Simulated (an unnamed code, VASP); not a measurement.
**HfSeS: VASP beside the unnamed code**

Wanted: the spread between two codes on one cell, functional and k mesh. Of the first pair: The structure shown is the start of the unnamed-code relaxation below; VASP solves that cell, so the two are compared at the walk's first step.

Program: the unnamed code. Level of theory: plane waves, with VASP 6.6.1 beside it; LDA. Results are calculated unless marked as measured.

### 1. Set-up

The cell holds 3 atoms: 1 Hf, 1 S and 1 Se. Its edges and angles: a = 3.720 Å, b = 3.720 Å, c = 30.000 Å, α = 90.0°, β = 90.0°, γ = 120.0°. Vacuum lies along c. The height across the vacuum is the one that the program set for its solve, not the one typed.

### 2. The unnamed code: relaxation, LDA

The unnamed code runs on its PAW soft_1 files.

The two programs are compared at the cell with which this relaxation starts, whose forces are those of its first step.

input.yaml

```yaml
crystal:
  lattice:
    - [3.72, 0.0, 0.0]
    - [-1.86, 3.22161, 0.0]
    - [0.0, 0.0, 20.0]
  atoms:
    - { symbol: Hf, position: [0.0, 0.0, 0.5] }
    - { symbol: S, position: [0.333333, 0.666667, 0.575] }
    - { symbol: Se, position: [0.666667, 0.333333, 0.42] }
  periodic: [true, true, false]
kpoints:
  mp_grid: { grid: [6, 6, 1] }
hamiltonian:
  xc: lda
  pseudopotentials: { kind: paw, paw: { folder: soft_1 }, xc_functional: pbe }
scf:
  occupations: { method: gaussian, width: 0.1 }
output:
  forces: true
  stress: true
  eigenvalues: true
relax:
  adjacent_minimum: "off"
  f_tol: 0.05
  max_steps: 80
  cell: { stress_2d_tol: 0.02 }
```

Run with:

```sh
> dft run input.yaml --threads 8 --pin off --max-ram 16384MiB --backend cpu --events-out ev --progress --plain --runs-dir out
```

Numbers of over 12 decimals in the logs are rounded to 6 here.

The log of the run:

```text
Warning: crystal.periodic: the lattice vector that does not repeat stood 0.000° off the slab's normal, 20.000 Å along it as the deck builds it. The run solves the slab on a vector along the normal, 30.000 Å long, with every atom where it was (on the deck's vector they left 16.90 Å outside them, and the widest stretch free of ions among them is 1.60 Å). A fractional position that the run reports is one of the run's ce [...]
Warning: the atoms were moved onto the symmetric positions of the space group found under crystal.symmetry.tolerance 1.0e-5 (fractional; no operation is sought that the atoms, as they stand in a round, miss by more than twice it, and no atom is moved by as much as it), and the run uses the moved positions. Before a round's move an operation carried an atom to 3.72e-6 Å from where it should land, the largest such dist [...]
The last accepted step is kept in <dir> (removed where the run ends without a failure and the disk answers)
[...]
SCF iter   2: F=—  HF=-21734.480925 eV  |F-HF|=—  |Δ(HF+E_count)|=   1.09e-4  Δρ=1.90e-4  dr2=6.64e-4  ethr=1.88e-6  ⟨swp⟩=2.7  Hψ=269  notcnv=0
SCF iter   3: F=—  HF=-21734.480853 eV  |F-HF|=—  |Δ(HF+E_count)|=   7.20e-5  Δρ=8.60e-5  dr2=1.42e-4  ethr=1.38e-6  ⟨swp⟩=2.6  Hψ=274  notcnv=0
SCF iter   4: F=—  HF=-21734.480919 eV  |F-HF|=—  |Δ(HF+E_count)|=   6.64e-5  Δρ=4.55e-5  dr2=1.26e-5  ethr=2.95e-7  ⟨swp⟩=2.7  Hψ=292  notcnv=0
SCF iter   5: F=—  HF=-21734.480917 eV  |F-HF|=—  |Δ(HF+E_count)|=   2.10e-6  Δρ=1.86e-5  dr2=1.29e-6  ethr=2.62e-8  ⟨swp⟩=2.9  Hψ=303  notcnv=0
SCF iter   6: F=-21734.480917 eV  HF=-21734.480917 eV  |F-HF|=1.57e-8  |Δ(HF+E_count)|=   4.01e-8  Δρ=4.81e-6  dr2=7.72e-8  ethr=6.25e-10  ⟨swp⟩=12.3  Hψ=1284  notcnv=0
SCF 4 converged in 6 iterations: F = -21734.480917 eV  dr2 = 7.72e-8
relax step   4: F+E_penalty+E_count = -21734.48091732 eV  Δ(F+E_penalty+E_count) = -2.744e-3 eV  max|allowed force component| = 7.320e-2 eV/Å  Δτ_max = 0.0046 Å  P = -0.172 N/m  Ω = 342.717 Å³  energy of the carried Pulay correction = +6.660e-4 eV  fix = [c, alpha, beta]  reactions: c -0.000 N/m  (6 SCF iters, dr2 threshold 3.00e-7 eV, accepted)
[...]
relax step   5: F+E_penalty+E_count = -21734.48126716 eV  Δ(F+E_penalty+E_count) = -3.498e-4 eV  max|allowed force component| = 8.230e-3 eV/Å  Δτ_max = 0.0026 Å  P = +0.006 N/m  Ω = 341.888 Å³  energy of the carried Pulay correction = +6.997e-4 eV  fix = [c, alpha, beta]  reactions: c +0.000 N/m  (5 SCF iters, dr2 threshold 3.00e-7 eV, accepted)
[...]
relax step   6: F+E_penalty+E_count = -21734.48052835 eV  Δ(F+E_penalty+E_count) = +7.388e-4 eV  max|allowed force component| = 8.252e-3 eV/Å  Δτ_max = 0.0000 Å  P = +0.005 N/m  Ω = 341.888 Å³  fix = [c, alpha, beta]  reactions: c +0.000 N/m  stress off target by 5.32e-3 N/m on what of the cell is left free  SCF on the basis re-selected at this cell (its energy is not comparable with the rows above)  (10 SCF iters)
basis re-selected at this cell: Δ(F+E_penalty+E_count) = +7.388e-4 eV, ΔP = -0.001 N/m vs the last step (what re-selecting the basis moved, of the pressure what is left beyond the Pulay correction that the steps carried, after the strain that the cell walked since its last selection, with what the two solves' SCF thresholds leave and, on support functions, any second-order correction that the steps lacked; it is no m [...]
SCF converged after 10 iterations
Free energy (F): -21734.480528 eV
Harris-Foulkes:  -21734.480528 eV  (|F-HF|=8.73e-11)
Internal energy: -21734.480524 eV  (E = F + TS)
E sigma→0 (E₀):  -21734.480526 eV
Entropy (-TS):   -0.000004 eV (-0.001 meV/atom)
Fermi energy:    -5.542801 eV
--- Per-component energies (eV) ---
  E_band       = -1314.164131
  E_kinetic    = 625.500068
  E_local      = -124068.497791  (includes V_loc(G=0)·N_el)
  E_nonlocal   = -240.387815
  E_hartree    = 61534.934612
  E_xc         = -437.456959
  E_vxc        = -428.622130  (∫ρ·V_xc dr)
  E_paw        = -10077.662457  (= ΣΔE_a)
  E_vpaw       = -272.025502  (= ΣTr[D̂ρ^β])
  E_aug_tail   = -0.000268  (compensation charges beyond the density's cutoff)
  E_ewald      = 50924.262441
  E_core_change = 4.827646  (= ΣΔE_core)
  E_smearing   = -0.000004  (= −TS)
  E_closure    = -0.000000  (closes the sum)
  Σ components = -21734.480528   (vs F -21734.480528, Δ=0.00e0)
--- Forces (eV/Å), atoms counted from 1 ---
  atom   1  Hf     0.00000000    -0.00000000    -0.00817140
  atom   2  S      0.00000000    -0.00000000     0.00532881
  atom   3  Se    -0.00000000     0.00000000     0.00308298
  max |Σ_I F_I| component: 2.40e-4 eV/Å
--- 2D stress c σ (N/m, compression-positive) ---
        0.005321       0.000000       0.000000
        0.000000       0.005321      -0.000000
        0.000000      -0.000000       0.000000
  P = ½ c Tr σ = 0.0053 N/m
--- Band table (eV; the first three rows and the last of 7) ---
  k-point 0: bands = ["-68.1482", "-52.7128", "-52.7128", "-52.7051", "-52.7051", "-52.7026", "-36.8287", "-36.7222", "-36.7222", "-19.3724", "-18.4042", "-18.1350", "-18.1117", "-18.1117", "-18.1037", "-18.1037", "-18.0956", "-17.7278", "-10.5548", "-8.8750", "-8.8750", "-7.2116", "-5.8128", "-5.8128", "-4.3988", "-4.3988", "-3.7529", "-1.2814", "-0.5225"]
  k-point 1: bands = ["-68.1465", "-52.7128", "-52.7126", "-52.7051", "-52.7050", "-52.7024", "-36.8182", "-36.7736", "-36.7337", "-19.0717", "-18.3675", "-18.1322", "-18.1084", "-18.1077", "-18.1047", "-18.1011", "-18.0956", "-17.7541", "-10.2047", "-9.4647", "-8.7445", "-7.6391", "-6.7269", "-6.5234", "-4.5463", "-3.5302", "-3.1612", "-1.5519", "-0.6357"]
  k-point 2: bands = ["-68.1432", "-52.7127", "-52.7123", "-52.7053", "-52.7047", "-52.7021", "-36.8751", "-36.7964", "-36.7565", "-18.4972", "-18.2749", "-18.1266", "-18.1145", "-18.1131", "-18.1047", "-18.1009", "-18.0262", "-17.7453", "-10.4605", "-9.5458", "-8.8936", "-8.6673", "-7.1515", "-6.9877", "-5.0943", "-2.6933", "-2.5270", "-0.6999", "-0.3270"]
  k-point 6: bands = ["-68.1407", "-52.7125", "-52.7123", "-52.7050", "-52.7048", "-52.7019", "-36.8648", "-36.8590", "-36.7809", "-18.2743", "-18.2139", "-18.1226", "-18.1221", "-18.1128", "-18.1110", "-18.0977", "-17.7317", "-17.6663", "-10.1480", "-9.9952", "-9.6386", "-8.2531", "-8.1251", "-8.0395", "-3.6339", "-2.9755", "-2.7326", "-0.5502", "-0.3802"]
--- Relaxed structure (5 steps of the walk, 5 accepted, 1 SCFs on fresh bases) ---
  F+E_penalty+E_count = -21734.48052835 eV   max|allowed force component| = 8.252e-3 eV/Å   (the final SCF, on the basis selected at the relaxed cell)
  cell:  # Å, volume = 341.8879 Å³
    - [3.627571, -6.84094262758031e-18, 0]
    - [-1.813785, 3.141568, 0]
    - [0, 0, 30.0]
  atoms:
    - { symbol: Hf, position: [0, 0, 0.334762] }
    - { symbol: S, position: [0.333333, 0.666667, 0.380682] }
    - { symbol: Se, position: [0.666667, 0.333333, 0.281222] }
```

Elapsed: 8.2 s, on 8 threads of Arm Neoverse V1, shared host; peak memory 0.76 GiB.

### 3. VASP: single point, LDA, start cell, pair 1

The same cell, functional (in two slightly different forms), mesh and smearing now go to VASP, with its own data sets.

Lines of VASP's logs that name or quote its potential files are left out.

INCAR

```
SYSTEM = HfSeS
PREC = Accurate
ENCUT = 400
EDIFF = 1E-06
NELM = 120
ISMEAR = 0
SIGMA = 0.1
LREAL = .FALSE.
ALGO = Normal
GGA = CA
NBANDS = 17
LASPH = .TRUE.
LORBIT = 11
LWAVE = .FALSE.
LCHARG = .FALSE.
ISIF = 2
LDIPOL = .TRUE.
IDIPOL = 3
DIPOL = 0.5 0.5 0.332
LVHAR = .TRUE.
GGA_COMPAT = .FALSE.
EFERMI = MIDGAP
NELMDL = -8
KPAR = 2
```

POSCAR

```
HfSeS
1.0
    3.7199970000      0.0000000000      0.0000000000
   -1.8599990000      3.2216120000      0.0000000000
    0.0000000000      0.0000000000     30.0000000000
Hf S Se
1 1 1
Direct
    0.0000000000      0.0000000000      0.3333333333
    0.3333335264      0.6666668736      0.3833333333
    0.6666668976      0.3333334368      0.2800000000
```

KPOINTS

```
Automatic mesh
0
Gamma
6 6 1
0 0 0
```

The projector-augmented-wave data sets are Hf_pv, S and Se (LDA family, release 64).

Run with:

```sh
> mpirun -np 2 vasp_std
```

The log of the run:

```text
[banner, memory and clock lines left out]
running    2 mpi-ranks, on    1 nodes
 distrk:  each k-point on    1 cores,    2 groups
 distr:  one band on    1 cores,    1 groups

 POSCAR found type information on POSCAR HfS Se
 POSCAR found :  3 types and       3 ions
 LDA part: xc-table for (Slater(with rela. corr.)+CA(PZ))
 , standard interpolation
 POSCAR, INCAR and KPOINTS ok, starting setup
 FFT: planning ... GRIDC
 FFT: planning ... GRID_SOFT
 FFT: planning ... GRID
 WAVECAR not read
 entering main loop
       N       E                     dE             d eps       ncg     rms          rms(c)
DAV:   1     0.998900840809E+02    0.99890E+02   -0.81767E+03   294   0.738E+02
DAV:   2    -0.119903878738E+02   -0.11188E+03   -0.11053E+03   320   0.156E+02
DAV:   3    -0.251920058966E+02   -0.13202E+02   -0.13165E+02   346   0.534E+01
DAV:   4    -0.253859375380E+02   -0.19393E+00   -0.19365E+00   323   0.804E+00
DAV:   5    -0.253909129018E+02   -0.49754E-02   -0.49722E-02   355   0.120E+00
DAV:   6    -0.253910878652E+02   -0.17496E-03   -0.17485E-03   340   0.212E-01
DAV:   7    -0.253910972297E+02   -0.93645E-05   -0.93626E-05   363   0.446E-02
DAV:   8    -0.253910974696E+02   -0.23988E-06   -0.23982E-06   300   0.620E-03    0.446E+01
DAV:   9    -0.237280254898E+02    0.16631E+01   -0.48563E+00   285   0.103E+01    0.344E+01
DAV:  10    -0.237020678591E+02    0.25958E-01   -0.20737E+00   306   0.812E+00    0.120E+01
DAV:  11    -0.235900455939E+02    0.11202E+00   -0.40796E-01   301   0.369E+00    0.257E+00
DAV:  12    -0.235887976115E+02    0.12480E-02   -0.42073E-02   331   0.116E+00    0.309E-01
DAV:  13    -0.235888952184E+02   -0.97607E-04   -0.27980E-03   323   0.291E-01    0.190E-01
DAV:  14    -0.235889952000E+02   -0.99982E-04   -0.23015E-04   339   0.884E-02    0.279E-01
[...]
DAV:  20    -0.235897624851E+02   -0.72117E-04   -0.65951E-06   278   0.738E-03    0.302E-03
DAV:  21    -0.235897845359E+02   -0.22051E-04   -0.27012E-07   290   0.196E-03    0.957E-04
DAV:  22    -0.235898092801E+02   -0.24744E-04   -0.12470E-06   238   0.316E-03    0.299E-03
DAV:  23    -0.235898162259E+02   -0.69458E-05   -0.17726E-07   266   0.134E-03    0.998E-04
DAV:  24    -0.235898194243E+02   -0.31984E-05   -0.55960E-08   226   0.678E-04    0.358E-04
DAV:  25    -0.235898222978E+02   -0.28735E-05   -0.63268E-08   229   0.650E-04    0.497E-04
DAV:  26    -0.235898242433E+02   -0.19455E-05   -0.46860E-08   231   0.488E-04    0.305E-04
DAV:  27    -0.235898248827E+02   -0.63933E-06   -0.74533E-09   240   0.219E-04
   1 F= -.23589825E+02 E0= -.23589825E+02  d E =-.321267E-07
```

From OUTCAR (step 3):

```text
ion  position               nearest neighbor table
   1  0.000  0.000  0.333-   2 2.62   2 2.62   2 2.62   3 2.68   3 2.68   3 2.68
   2  0.333  0.667  0.383-   1 2.62   1 2.62   1 2.62
   3  0.667  0.333  0.280-   1 2.68   1 2.68   1 2.68

  LATTYP: Found a hexagonal cell.
 ALAT       =     3.7199970000
 C/A-ratio  =     8.0645226327

 Subroutine GETGRP returns: Found  6 space group operations
 (whereof  6 operations were pure point group operations)

The static configuration has the point symmetry C_3v.

 Found      7 irreducible k-points:

   k-points           NKPTS =      7   k-points in BZ     NKDIM =      7   number of bands    NBANDS=     17

   dimension x,y,z NGX =    24 NGY =   24 NGZ =  196
   dimension x,y,z NGXF=    48 NGYF=   48 NGZF=  392

   ENCUT  =  400.0 eV  29.40 Ry    5.42 a.u.   6.07  6.07 48.92*2*pi/ulx,y,z

   NELECT =      22.0000    total number of electrons

 k-points in reciprocal lattice and weights: Automatic mesh
   0.00000000  0.00000000  0.00000000       0.028
   0.16666667 -0.00000000  0.00000000       0.167
   0.33333333 -0.00000000  0.00000000       0.167
   0.50000000  0.00000000  0.00000000       0.083
   0.16666667  0.16666667  0.00000000       0.167
   0.33333333  0.16666667  0.00000000       0.333
   0.33333333  0.33333333  0.00000000       0.056

 dipolmoment           0.000000      0.000000      0.022459 electrons x Angstroem

 average (electrostatic) potential at core
       1 -47.4747       2 -95.3733       3 -67.7325

 E-fermi :  -3.9342

 k-point     1 :       0.0000    0.0000    0.0000
  band No.  band energies     occupation
    ...
      7      -6.7471      2.00000
      8      -6.7471      2.00000
      9      -5.4081      2.00000
     10      -4.2833      2.00000
     11      -4.2833      2.00000
     12      -2.7095      0.00000
     13      -2.7095      0.00000
     14      -2.2677      0.00000
     15       0.1916      0.00000
     16       0.7214      0.00000
    ...

 k-point     2 :       0.1667   -0.0000    0.0000
  band No.  band energies     occupation
    ...
      7      -7.3173      2.00000
      8      -6.6341      2.00000
      9      -5.9101      2.00000
     10      -5.0063      2.00000
     11      -4.8930      2.00000
     12      -2.8884      0.00000
     13      -1.9794      0.00000
     14      -1.6697      0.00000
     15      -0.1408      0.00000
     16       0.6472      0.00000
    ...

 k-point     3 :       0.3333   -0.0000    0.0000
  band No.  band energies     occupation
    ...
      7      -7.5923      2.00000
      8      -6.9621      2.00000
      9      -6.5845      2.00000
     10      -5.4223      2.00000
     11      -5.3378      2.00000
     12      -3.4020      0.00000
     13      -1.2200      0.00000
     14      -1.0380      0.00000
     15       0.6162      0.00000
     16       0.9145      0.00000
    ...

  Total       -3.3954127     -3.3954129     -3.2557492      0.0000005      0.0000000      0.0000000
  in kB      -15.1309456    -15.1309465    -14.5085645      0.0000023      0.0000000      0.0000000
  external PRESSURE =     -14.9234856 kB  Pullay stress =       0.0000000 kB

  energy-cutoff  :      400.00
  volume of cell :      359.53
      direct lattice vectors                 reciprocal lattice vectors
     3.719997000  0.000000000  0.000000000     0.268817421  0.155201848  0.000000000
    -1.859999000  3.221612000  0.000000000     0.000000000  0.310403612  0.000000000
     0.000000000  0.000000000 30.000000000     0.000000000  0.000000000  0.033333333

 POSITION                                       TOTAL-FORCE (eV/Angst)
 -----------------------------------------------------------------------------------
      0.00000      0.00000     10.00000        -0.000000      0.000000      0.952879
     -0.00000      2.14774     11.50000         0.000000      0.000000     -1.534142
      1.86000      1.07387      8.40000         0.000000      0.000000      0.581262
 -----------------------------------------------------------------------------------
    total drift:                               -0.000436     -0.000486     -0.000066

  FREE ENERGIE OF THE ION-ELECTRON SYSTEM (eV)
  ---------------------------------------------------
  free  energy   TOTEN  =       -23.5898248827 eV

  energy  without entropy=      -23.5898248505  energy(sigma->0) =      -23.58982487

 vacuum level on the upper side and lower side of the slab         2.006         1.666

 total charge
# of ion       s       p       d       tot
------------------------------------------
    1        0.305   6.466   1.405   8.176
    2        1.342   2.365   0.000   3.707
    3        1.464   2.409   0.029   3.902
--------------------------------------------------
tot          3.111  11.240   1.434  15.785

[... 3 further parts left out ...]
```

The run ends at a pressure of -1.49 GPa, with forces up to 1.5 eV/Å.

### 4. Differences

Known differences besides the potentials themselves: the two LDA forms differ slightly; the unnamed code cuts the interaction across the vacuum, VASP repeats the sheet with a dipole correction (LDIPOL); the data sets hold 48 valence electrons in the unnamed code (on its PAW soft_1 files) and 22 in VASP; VASP's log shows a relativistic correction to its local exchange, the unnamed code's none; the unnamed code takes its cutoff from its data sets, VASP runs at 400 eV. Total energies have different zeros and are not compared.

Forces (eV/Å; atoms numbered as in POSCAR):

```
atom       unnamed x, y, z          VASP x, y, z
 Hf1   0.000, 0.000, 0.933   0.000, 0.000, 0.953
  S2  0.000, 0.000, -1.499  0.000, 0.000, -1.534
 Se3   0.000, 0.000, 0.567   0.000, 0.000, 0.581
```

The forces differ by 14 meV/Å r.m.s., which is 2.3 % of the r.m.s. force of 0.632 eV/Å (both taken over all components). Where the cell holds vacuum, a pressure given here is an average over it and none of the material.

### 5. The unnamed code: relaxation, LDA

This run makes the geometry at which the two programs are then compared.

The structure compared here is the end of the unnamed-code relaxation.

This is the run of step 2 again, met here at its other cell.

### 6. VASP: single point, LDA, relaxed cell, pair 2

The same cell, functional (in two slightly different forms), mesh and smearing now go to VASP, with its own data sets.

INCAR is that of step 3.

POSCAR

```
HfSeS
1.0
    3.6275708007      0.0000000000      0.0000000000
   -1.8137854004      3.1415684674      0.0000000000
    0.0000000000      0.0000000000     30.0000000000
Hf S Se
1 1 1
Direct
    0.0000000000      0.0000000000      0.3347617967
    0.3333333333      0.6666666667      0.3806824405
    0.6666666667      0.3333333333      0.2812224295
```

KPOINTS is that of step 3.

Run with:

```sh
> mpirun -np 2 vasp_std
```

The log of the run:

```text
[... set-up lines as in an earlier step ...]
 entering main loop
       N       E                     dE             d eps       ncg     rms          rms(c)
DAV:   1     0.100545324917E+03    0.10055E+03   -0.83207E+03   302   0.737E+02
DAV:   2    -0.127324174483E+02   -0.11328E+03   -0.11042E+03   319   0.158E+02
DAV:   3    -0.251487263589E+02   -0.12416E+02   -0.12375E+02   339   0.542E+01
DAV:   4    -0.253422958279E+02   -0.19357E+00   -0.19317E+00   340   0.825E+00
[...]
DAV:  25    -0.237772122887E+02   -0.18430E-05   -0.22556E-08   255   0.512E-04    0.663E-04
DAV:  26    -0.237772143102E+02   -0.20216E-05   -0.49033E-08   235   0.486E-04    0.215E-04
DAV:  27    -0.237772148102E+02   -0.49995E-06   -0.47647E-09   263   0.198E-04
   1 F= -.23777215E+02 E0= -.23777213E+02  d E =-.288600E-05
```

Parts of OUTCAR (step 6):

```text
  Total       -0.0629806     -0.0629806     -0.0748753      0.0000000     -0.0000000     -0.0000000
  in kB       -0.2951439     -0.2951439     -0.3508855      0.0000000     -0.0000000     -0.0000000
  external PRESSURE =      -0.3137244 kB  Pullay stress =       0.0000000 kB

 POSITION                                       TOTAL-FORCE (eV/Angst)
 -----------------------------------------------------------------------------------
      0.00000      0.00000     10.04285        -0.000000     -0.000000      0.010113
     -0.00000      2.09438     11.42047         0.000000      0.000000     -0.022271
      1.81379      1.04719      8.43667        -0.000000     -0.000000      0.012158
 -----------------------------------------------------------------------------------
    total drift:                                0.000000     -0.000000      0.000040

  FREE ENERGIE OF THE ION-ELECTRON SYSTEM (eV)
  ---------------------------------------------------
  free  energy   TOTEN  =       -23.7772148102 eV

  energy  without entropy=      -23.7772119242  energy(sigma->0) =      -23.77721337

[... 1 part as in an earlier step ...]

[... 2 further parts left out ...]
[key lines of the parts left out:]
E-fermi :  -3.6630
```

The run ends at a pressure of -0.03 GPa, with forces up to 0.022 eV/Å.

### 7. Comparison

What differs besides the data sets and the points named for the pairs above, as far as they apply: the data sets hold 48 valence electrons in the unnamed code (on its PAW soft_1 files) and 22 in VASP. Total energies have different zeros and are not compared.

Both answers:

```
              quantity  unnamed  VASP  difference
gap on the k mesh (eV)   0.547  0.562      -0.015
```

The largest component of a force difference here is 28 meV/Å. A gap on the mesh is an upper bound, since the band edges may lie between its points; neither run holds spin-orbit coupling, which can move the band edges of a compound of Hf. Where the cell holds vacuum, a pressure given here is an average over it and none of the material.

(Part 1 of 2 ends here.)

[Lines on the potential files, build, host, timing and source positions are cut from VASP's logs without a mark.]

[Logs are printed without paths, hosts, clocks, repeated set-up lines and the standing remarks that a program may print on its own settings, such as how far it seeks lower states.]

[Hosts, paths, dates, database ids (printed as entryN), source tags and the programs' standing remarks are cut or masked in the printed files.]

[VASP runs that did not converge can be left out without a line of their own.]
